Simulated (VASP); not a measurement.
Output of a VASP run:

OSZICAR:
```
       N       E                     dE             d eps       ncg     rms          rms(c)
DAV:   1     0.476028012067E+03    0.47603E+03   -0.23054E+04  2596   0.269E+03
DAV:   2     0.399796546061E+02   -0.43605E+03   -0.42714E+03  2240   0.700E+02
DAV:   3    -0.422622476680E+02   -0.82242E+02   -0.80219E+02  2606   0.172E+02
DAV:   4    -0.472071029492E+02   -0.49449E+01   -0.48773E+01  2752   0.468E+01
DAV:   5    -0.473553134700E+02   -0.14821E+00   -0.14701E+00  2888   0.809E+00    0.126E+01
DAV:   6    -0.470581774713E+02    0.29714E+00   -0.46135E-01  2910   0.406E+00    0.732E+00
DAV:   7    -0.469692767345E+02    0.88901E-01   -0.29500E-01  2960   0.235E+00    0.935E-01
DAV:   8    -0.469652246121E+02    0.40521E-02   -0.41147E-02  2788   0.139E+00    0.377E-01
DAV:   9    -0.469652031806E+02    0.21431E-04   -0.36181E-03  2712   0.298E-01    0.170E-01
DAV:  10    -0.469652085428E+02   -0.53622E-05   -0.29311E-04  2918   0.115E-01    0.705E-02
DAV:  11    -0.469652080612E+02    0.48158E-06   -0.30613E-05  2848   0.414E-02    0.168E-02
DAV:  12    -0.469652065475E+02    0.15137E-05   -0.51934E-06  2464   0.149E-02    0.150E-02
DAV:  13    -0.469652066607E+02   -0.11319E-06   -0.11682E-06  1650   0.498E-03
   1 F= -.46965207E+02 E0= -.46963619E+02  d E =-.469652E+02
```

### OUTCAR
```
------------------------ aborting loop because EDIFF is reached ----------------------------------------
  FORCE on cell =-STRESS in cart. coord.  units (eV):
  Direction    XX          YY          ZZ          XY          YZ          ZX
  --------------------------------------------------------------------------------------
  Total       -0.0330534     -0.0330534     -0.0833538      0.0000000      0.0000000      0.0000000
  in kB       -0.3954414     -0.3954413     -0.9972215      0.0000000      0.0000000      0.0000000
  external PRESSURE =      -0.5960347 kB  Pullay stress =       0.0000000 kB
  volume of cell :      133.92
      direct lattice vectors                 reciprocal lattice vectors
     3.494563460  2.017586956  3.165685956     0.143079388  0.082606931  0.105295768
    -3.494563460  2.017586956  3.165685956    -0.143079388  0.082606931  0.105295768
     0.000000000 -4.035173911  3.165685956     0.000000000 -0.165213862  0.105295768
  FREE ENERGIE OF THE ION-ELECTRON SYSTEM (eV)
  ---------------------------------------------------
  free  energy   TOTEN  =       -46.9652066607 eV

  energy  without entropy=      -46.9604441717  energy(sigma->0) =      -46.96361916

 reached required accuracy - stopping structural energy minimisation
```
(Selected blocks of OUTCAR.)

**POSCAR**
```
GeP3
1
    3.4945634597     2.0175869555     3.1656859559
   -3.4945634597     2.0175869555     3.1656859559
   -0.0000000000    -4.0351739111     3.1656859559
Ge P
2 6
Direct
  0.7378744717   0.7378744717   0.7378744717
  0.2621255283   0.2621255283   0.2621255283
  0.2173566410   0.2173566410   0.7399786700
  0.7826433590   0.7826433590   0.2600213300
  0.7399786700   0.2173566410   0.2173566410
  0.2600213300   0.7826433590   0.7826433590
  0.2173566410   0.7399786700   0.2173566410
  0.7826433590   0.2600213300   0.7826433590
```

Q: Write an INCAR and KPOINTS that could have produced this output.

A: One answer among several that fit: the input of the run itself, LDA (Ceperley-Alder, Perdew-Zunger), plane waves, VASP's LDA PAW potentials (set 64).

**KPOINTS**
```
Automatic mesh
0
Gamma
6 6 6
0 0 0
```

INCAR:
```
# general
SYSTEM =GeP3
PREC   =Accurate
ENCUT  =400
LREAL  =.False.
LASPH  =.True.

# electronic loop
EDIFF  =1E-6
NELM   =100
ALGO   =Normal
LMAXMIX=4

# smearing
ISMEAR =1
SIGMA  =0.1

# ions
IBRION =2
NSW    =60
ISIF   =3
EDIFFG =-0.02

# output
LWAVE  =.False.
LCHARG =.False.
```

POTCAR, in this order: Ge_d P (LDA.64 set). Program: vasp_std.

The structure comes from a computed database's GeP3 entry (R-3m); how it stands against other phases isn't given here. It was relaxed first, which changed the volume by -9 %. The start is the result of an earlier pass.
